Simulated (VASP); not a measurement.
Here is the system:

```
CELL_PARAMETERS angstrom
      0.00000     2.18867     2.18867
      2.18867     0.00000     2.18867
      2.18867     2.18867     0.00000
ATOMIC_POSITIONS crystal
  Nb 0.00000 0.00000 0.00000
  N  0.50000 0.50000 0.50000
```

The numbers are results of PBEsol GGA, VASP's PBE PAW potentials (set 64) (plane waves; VASP), not measurements. Run with 600 eV cut-off, 14×14×14 Γ-centred mesh, first-order Methfessel-Paxton smearing of 0.10 eV, potentials Nb_sv N.

Stress in GPa, positive for a compressed cell; the cube axes lie along x, y and z, and the ions stay on their sites.

| strain | σxx | σyy | σzz |
|---|---|---|---|
| none | 0.02 | 0.02 | 0.02 |
| εxx = -2.0 %, εyy = -2.0 %, εzz = -2.0 % | 23.21 | 23.21 | 23.21 |
| εyy = +0.5 % | -0.88 | -3.07 | -0.88 |

Problem. Fit C11 and C12 to these rows, and predict the stress for εzz = -3.0 %.

Solution. Least squares on Δσ_i = −C11 ε_i − C12 (ε_j + ε_k) over all components shown gives C11 = 678 GPa and C12 = 240 GPa, and so σxx, σyy, σzz = 7.22, 7.22, 20.36 GPa. The run gave 4.58, 4.58, 25.90 GPa; the difference holds the non-linear terms and numerical noise.

Left out are shears, moved atoms, failed runs and, from the fit, strains over 2.5 %.

The compound is NbN in the rock salt structure, the cubic δ form, which competes with hexagonal ones. VASP warned that the highest band is occupied, so more bands are needed.
